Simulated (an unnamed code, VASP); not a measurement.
**AgBr: VASP beside the unnamed code**

Aim: how closely do two programs agree when they are given the same cell, functional and k mesh? The cell is generated by rule, not measured, and may not be a known phase. The cell is taken from a series of runs on this material, whose earlier steps may have relaxed, scaled, displaced or heated it; both programs get it as it stands.

Method: plane waves, with VASP 6.6.1 beside it; PBE, in the unnamed code.

The structure was built from a prototype and need not be the compound's stable phase.

## (1) Starting point

Symmetry: P6_3/mmc, No. 194, hexagonal system. Conventional cell: a = 4.267 Å, b = 4.267 Å, c = 6.363 Å, α = 90.00°, β = 90.00°, γ = 120.00°. Nearest to Ag lie 6 Br at 2.93 Å and 2 Ag at 3.18 Å. Nearest to Br lie 6 Ag at 2.93 Å. Farther neighbours and most contacts between anions are not listed.

## (2) VASP: zone-centre phonons, PBE

Second derivatives magnify differences that forces hide, and they need a tight electronic threshold.

Lines of VASP's logs that name or quote its potential files are left out.

The input, INCAR:

```
SYSTEM = AgBr
PREC = Accurate
ENCUT = 500
EDIFF = 1E-08
NELM = 120
ISMEAR = 0
SIGMA = 0.01
LREAL = .FALSE.
ALGO = Normal
GGA = PE
NBANDS = 24
LASPH = .TRUE.
LORBIT = 11
LWAVE = .FALSE.
LCHARG = .FALSE.
ISIF = 2
IBRION = 8
LEPSILON = .TRUE.
GGA_COMPAT = .FALSE.
EFERMI = MIDGAP
KPAR = 2
```

The input, POSCAR:

```
AgBr
1.0
    4.2672530952      0.0000000000      0.0000000000
   -2.1336265476      3.6955495848      0.0000000000
    0.0000000000      0.0000000000      6.3626524306
Ag Br
2 2
Direct
    0.0000000000      0.0000000000      0.0000000000
    0.0000000000      0.0000000000      0.5000000000
    0.3333333333      0.6666666667      0.2500000000
    0.6666666667      0.3333333333      0.7500000000
```

The input, KPOINTS:

```
Automatic mesh
0
Gamma
9 9 6
0 0 0
```

The projector-augmented-wave data sets are Ag and Br (PBE family, release 64).

Run with:

```bash
> mpirun -np 2 vasp_std
```

Numbers of over 12 decimals in the logs are rounded to 6 here.

The program printed:

```text
[banner, memory and clock lines left out]
running    2 mpi-ranks, on    1 nodes
 distrk:  each k-point on    1 cores,    2 groups
 distr:  one band on    1 cores,    1 groups

 POSCAR found type information on POSCAR AgBr
 POSCAR found :  2 types and       4 ions
 LDA part: xc-table for (Slater+PW92), standard interpolation
 POSCAR, INCAR and KPOINTS ok, starting setup
 FFT: planning ... GRIDC
 FFT: planning ... GRID_SOFT
 FFT: planning ... GRID
 WAVECAR not read
 entering main loop
       N       E                     dE             d eps       ncg     rms          rms(c)
DAV:   1     0.222209092726E+03    0.22221E+03   -0.16494E+04  2312   0.130E+03
DAV:   2     0.920470157457E+00   -0.22129E+03   -0.21287E+03  2752   0.274E+02
DAV:   3    -0.101808664844E+02   -0.11101E+02   -0.11050E+02  2664   0.625E+01
DAV:   4    -0.102834897663E+02   -0.10262E+00   -0.10258E+00  2704   0.668E+00
DAV:   5    -0.102846124327E+02   -0.11227E-02   -0.11225E-02  2776   0.680E-01    0.750E+00
DAV:   6    -0.100083470592E+02    0.27627E+00   -0.66085E-01  2616   0.911E+00    0.514E+00
DAV:   7    -0.100068679461E+02    0.14791E-02   -0.26124E-01  2648   0.282E+00    0.193E+00
DAV:   8    -0.100051338634E+02    0.17341E-02   -0.17093E-02  2600   0.135E+00    0.383E-01
DAV:   9    -0.100051235661E+02    0.10297E-04   -0.36327E-03  2776   0.582E-01    0.506E-02
DAV:  10    -0.100051834943E+02   -0.59928E-04   -0.14559E-04  2632   0.114E-01    0.309E-02
DAV:  11    -0.100052090530E+02   -0.25559E-04   -0.44154E-05  2736   0.515E-02    0.120E-02
DAV:  12    -0.100052078512E+02    0.12018E-05   -0.30690E-06  2800   0.207E-02    0.631E-03
DAV:  13    -0.100052080520E+02   -0.20087E-06   -0.34241E-06  2696   0.114E-02    0.298E-03
DAV:  14    -0.100052078269E+02    0.22516E-06   -0.38593E-07  2752   0.486E-03    0.141E-03
DAV:  15    -0.100052078319E+02   -0.50477E-08   -0.75149E-08  2856   0.171E-03
   1 F= -.10005208E+02 E0= -.10005208E+02  d E =0.000000E+00
 Linear response reoptimize wavefunctions to high precision
DAV:   1    -0.100052078476E+02   -0.15713E-07   -0.28078E-08  2496   0.187E-03
DAV:   2    -0.100052078479E+02   -0.23920E-09   -0.25650E-09  1984   0.276E-04
DAV:   3    -0.100052078479E+02   -0.10459E-10   -0.16762E-10  1496   0.664E-05
 Linear response G [H, r] |phi>, progress :
  Direction:   1
       N       E                     dE             d eps       ncg     rms
RMM:   1    -0.168993496880E+03   -0.16899E+03   -0.83944E+01  5318   0.855E+01
RMM:   2    -0.147841973441E+03    0.21152E+02   -0.82035E+00  3722   0.169E+01
RMM:   3    -0.147900820346E+03   -0.58847E-01   -0.10108E-01  3885   0.159E+00
RMM:   4    -0.147903145711E+03   -0.23254E-02   -0.12725E-03  3985   0.216E-01
RMM:   5    -0.147903247118E+03   -0.10141E-03   -0.18150E-04  4016   0.365E-02
RMM:   6    -0.147903252216E+03   -0.50975E-05   -0.15176E-04  4084   0.720E-03
RMM:   7    -0.147903241856E+03    0.10360E-04   -0.48491E-05  4073   0.224E-03
RMM:   8    -0.147903240114E+03    0.17416E-05    0.91565E-04  3751   0.134E-03
RMM:   9    -0.147903244483E+03   -0.43688E-05    0.37123E-04  2543   0.119E-03
RMM:  10    -0.147903239463E+03    0.50196E-05    0.85187E-04  2201   0.118E-03
RMM:  11    -0.147903245269E+03   -0.58057E-05    0.46369E-04  2180   0.118E-03
RMM:  12    -0.147903236465E+03    0.88045E-05    0.68482E-04  2163   0.117E-03
 Linear response G [H, r] |phi>, progress :
  Direction:   2
       N       E                     dE             d eps       ncg     rms
RMM:   1    -0.173260146437E+03   -0.17326E+03   -0.12974E+02  5297   0.855E+01
RMM:   2    -0.152587513535E+03    0.20673E+02   -0.77653E+00  3720   0.167E+01
RMM:   3    -0.152644767943E+03   -0.57254E-01   -0.91984E-02  3868   0.155E+00
RMM:   4    -0.152646442567E+03   -0.16746E-02   -0.20545E-03  3969   0.209E-01
RMM:   5    -0.152646430409E+03    0.12158E-04   -0.10541E-04  4017   0.347E-02
RMM:   6    -0.152646409326E+03    0.21082E-04    0.18282E-04  4095   0.697E-03
RMM:   7    -0.152646407976E+03    0.13509E-05    0.22412E-04  4064   0.231E-03
RMM:   8    -0.152646407446E+03    0.52979E-06    0.16825E-03  3776   0.149E-03
RMM:   9    -0.152646402346E+03    0.50998E-05    0.13479E-03  2494   0.135E-03
RMM:  10    -0.152646405484E+03   -0.31380E-05    0.10656E-03  2210   0.134E-03
RMM:  11    -0.152646401775E+03    0.37087E-05    0.12247E-03  2168   0.134E-03
RMM:  12    -0.152646402351E+03   -0.57588E-06    0.10284E-03  2156   0.134E-03
 Linear response G [H, r] |phi>, progress :
  Direction:   3
       N       E                     dE             d eps       ncg     rms
RMM:   1    -0.165958957445E+03   -0.16596E+03   -0.62444E+01  4987   0.849E+01
RMM:   2    -0.150327400318E+03    0.15632E+02   -0.72777E+00  3675   0.162E+01
RMM:   3    -0.150371283097E+03   -0.43883E-01   -0.83262E-02  3807   0.148E+00
RMM:   4    -0.150372536003E+03   -0.12529E-02   -0.13191E-03  3960   0.193E-01
RMM:   5    -0.150372554571E+03   -0.18568E-04   -0.44747E-05  3970   0.308E-02
[...]
Linear response to external field, progress :
  Direction:   1
       N       E                     dE             d eps       ncg     rms          rms(c)
RMM:   1    -0.134424317741E+01   -0.13442E+01   -0.57809E+00  9014   0.424E+00
RMM:   2    -0.144727675136E+01   -0.10303E+00   -0.35990E-02  7956   0.753E-01    0.192E+00
[...]
RMM:   5    -0.141371796599E+01   -0.24060E-01   -0.15746E-03  3823   0.228E-01    0.260E-02
RMM:   6    -0.141413140608E+01   -0.41344E-03   -0.35942E-05  3870   0.337E-02    0.102E-02
RMM:   7    -0.141510492963E+01   -0.97352E-03   -0.86276E-06  3850   0.176E-02    0.289E-03
RMM:   8    -0.141524672179E+01   -0.14179E-03   -0.78596E-07  3822   0.484E-03    0.662E-04
RMM:   9    -0.141530003979E+01   -0.53318E-04   -0.96683E-08  3946   0.152E-03    0.302E-04
RMM:  10    -0.141530736513E+01   -0.73253E-05   -0.51850E-08  3733   0.549E-04    0.332E-05
RMM:  11    -0.141530631034E+01    0.10548E-05    0.12855E-07  2405   0.100E-04    0.190E-05
RMM:  12    -0.141530524171E+01    0.10686E-05    0.20150E-07  2416   0.956E-05    0.578E-06
 change of polarisation eV/A/(eV/A) component  3 :    -0.191    -0.231     2.658
 dielectric tensor                  component  3 :    -0.344    -0.417     5.794
 Linear response DOF=           4
 Linear response progress:
  Degree of freedom:   1/  4
       N       E                     dE             d eps       ncg     rms          rms(c)
RMM:   1    -0.307525955659E+00   -0.30753E+00   -0.21663E-01 10659   0.324E+00
RMM:   2    -0.305496119562E+00    0.20298E-02   -0.22676E-03 10170   0.317E-01    0.364E-02
RMM:   3    -0.305365966821E+00    0.13015E-03   -0.41296E-05 11245   0.395E-02    0.247E-02
RMM:   4    -0.305198519829E+00    0.16745E-03   -0.60812E-06 11474   0.160E-02    0.221E-03
RMM:   5    -0.305192707762E+00    0.58121E-05   -0.94182E-08 11651   0.181E-03    0.991E-04
RMM:   6    -0.305193420309E+00   -0.71255E-06   -0.46578E-08 11446   0.148E-03    0.154E-04
RMM:   7    -0.305192986712E+00    0.43360E-06    0.22747E-08 11722   0.232E-04    0.579E-05
RMM:   8    -0.305192668160E+00    0.31855E-06    0.11645E-08 11725   0.768E-05    0.153E-05
RMM:   9    -0.305192506822E+00    0.16134E-06    0.78038E-09 11535   0.418E-05    0.335E-06
RMM:  10    -0.305192457888E+00    0.48933E-07    0.80773E-09 11930   0.251E-05    0.169E-06
RMM:  11    -0.305192472241E+00   -0.14352E-07   -0.37038E-09 10099   0.213E-05    0.323E-07
RMM:  12    -0.305192470434E+00    0.18064E-08   -0.38161E-09  6119   0.196E-05    0.153E-07
 first order change of Fermi-energy   0.33257E-04
 force on displaced ion       1 direction 1 :  -0.825   0.000   0.000
 Born effective charge ion    1 direction 1 :   1.552   0.000   0.000
 Linear response progress:
  Degree of freedom:   2/  4
       N       E                     dE             d eps       ncg     rms          rms(c)
RMM:   1    -0.314972771059E+00   -0.31497E+00   -0.21766E-01  4779   0.325E+00
RMM:   2    -0.312216192301E+00    0.27566E-02   -0.21206E-03  4504   0.314E-01    0.663E-02
RMM:   3    -0.312121094199E+00    0.95098E-04   -0.72827E-05  4961   0.473E-02    0.559E-02
RMM:   4    -0.312055739864E+00    0.65354E-04   -0.97440E-06  5086   0.159E-02    0.236E-02
RMM:   5    -0.312034735492E+00    0.21004E-04   -0.32542E-06  5024   0.745E-03    0.425E-03
RMM:   6    -0.312035636547E+00   -0.90106E-06   -0.48457E-07  5070   0.243E-03    0.137E-03
RMM:   7    -0.312046003669E+00   -0.10367E-04   -0.29666E-07  4895   0.147E-03    0.294E-04
RMM:   8    -0.312045351087E+00    0.65258E-06   -0.80806E-08  5098   0.216E-04    0.144E-04
RMM:   9    -0.312044755285E+00    0.59580E-06   -0.47893E-08  4850   0.228E-04    0.174E-05
RMM:  10    -0.312044798506E+00   -0.43220E-07   -0.14052E-08  5172   0.518E-05    0.160E-05
RMM:  11    -0.312044852880E+00   -0.54375E-07   -0.30411E-08  5023   0.403E-05    0.361E-06
RMM:  12    -0.312044846268E+00    0.66116E-08   -0.38131E-08  4627   0.221E-05    0.971E-07
 first order change of Fermi-energy   0.32929E-05
 force on displaced ion       1 direction 3 :   0.000  -0.000  -1.354
 Born effective charge ion    1 direction 3 :   0.000   0.000   1.440
 Linear response progress:
  Degree of freedom:   3/  4
       N       E                     dE             d eps       ncg     rms          rms(c)
RMM:   1    -0.139646357781E+00   -0.13965E+00    0.90846E-02 18218   0.169E+00
RMM:   2    -0.139144832158E+00    0.50153E-03   -0.19200E-03 12239   0.242E-01    0.772E-02
RMM:   3    -0.139357104093E+00   -0.21227E-03   -0.51684E-05 13229   0.356E-02    0.430E-02
RMM:   4    -0.139634795314E+00   -0.27769E-03   -0.24539E-05 13432   0.262E-02    0.485E-03
RMM:   5    -0.139652526287E+00   -0.17731E-04   -0.90426E-07 13629   0.485E-03    0.240E-03
RMM:   6    -0.139646331386E+00    0.61949E-05   -0.11439E-07 13687   0.132E-03    0.986E-04
RMM:   7    -0.139649606161E+00   -0.32748E-05    0.52536E-08 13237   0.733E-04    0.195E-04
RMM:   8    -0.139649283157E+00    0.32300E-06    0.81733E-08 13805   0.170E-04    0.557E-05
RMM:   9    -0.139648769976E+00    0.51318E-06    0.57295E-08 13438   0.978E-05    0.104E-05
RMM:  10    -0.139648900275E+00   -0.13030E-06   -0.59839E-08 13387   0.287E-05    0.547E-06
RMM:  11    -0.139648937601E+00   -0.37326E-07    0.25100E-08 13620   0.244E-05    0.122E-06
RMM:  12    -0.139648928977E+00    0.86239E-08    0.17205E-08 10828   0.153E-05    0.655E-07
 first order change of Fermi-energy  -0.49990E-04
 force on displaced ion       3 direction 1 :  -0.930  -0.001   0.000
 Born effective charge ion    3 direction 1 :  -1.554   0.000   0.000
 Linear response progress:
  Degree of freedom:   4/  4
       N       E                     dE             d eps       ncg     rms          rms(c)
RMM:   1    -0.156979198490E+00   -0.15698E+00    0.86548E-02  6645   0.169E+00
RMM:   2    -0.155849788214E+00    0.11294E-02   -0.18807E-03  4585   0.246E-01    0.884E-02
RMM:   3    -0.156006570971E+00   -0.15678E-03   -0.53672E-05  4933   0.376E-02    0.526E-02
RMM:   4    -0.156192775112E+00   -0.18620E-03   -0.25085E-05  4974   0.259E-02    0.689E-03
RMM:   5    -0.156184843316E+00    0.79318E-05   -0.45971E-07  5054   0.414E-03    0.265E-03
RMM:   6    -0.156182226941E+00    0.26164E-05   -0.77998E-08  5084   0.139E-03    0.914E-04
RMM:   7    -0.156184396398E+00   -0.21695E-05   -0.75056E-08  5033   0.742E-04    0.138E-04
RMM:   8    -0.156183936179E+00    0.46022E-06    0.71875E-09  5123   0.219E-04    0.528E-05
RMM:   9    -0.156183866486E+00    0.69693E-07   -0.73450E-09  5154   0.931E-05    0.221E-05
RMM:  10    -0.156183857465E+00    0.90210E-08   -0.15960E-08  5076   0.397E-05    0.712E-06
 first order change of Fermi-energy  -0.28321E-04
 force on displaced ion       3 direction 3 :   0.000  -0.000  -2.182
 Born effective charge ion    3 direction 3 :   0.000   0.000  -1.440
 Born effective charges drift removed
 Linear response finished
```

Hardware: 2 MPI ranks of Intel Xeon Platinum 8259CL at 2.50GHz (Skylake/Cascade Lake), shared host.

[end of part 1 of 3]

[Lines on the potential files, build, host, timing and source positions are cut from VASP's logs without a mark.]

[Logs are printed without paths, hosts, clocks, repeated set-up lines and the standing remarks that a program may print on its own settings, such as how far it seeks lower states.]

[Hosts, paths, dates, database ids (printed as entryN), source tags and the programs' standing remarks are cut or masked in the printed files.]

[VASP runs that did not converge can be left out without a line of their own.]
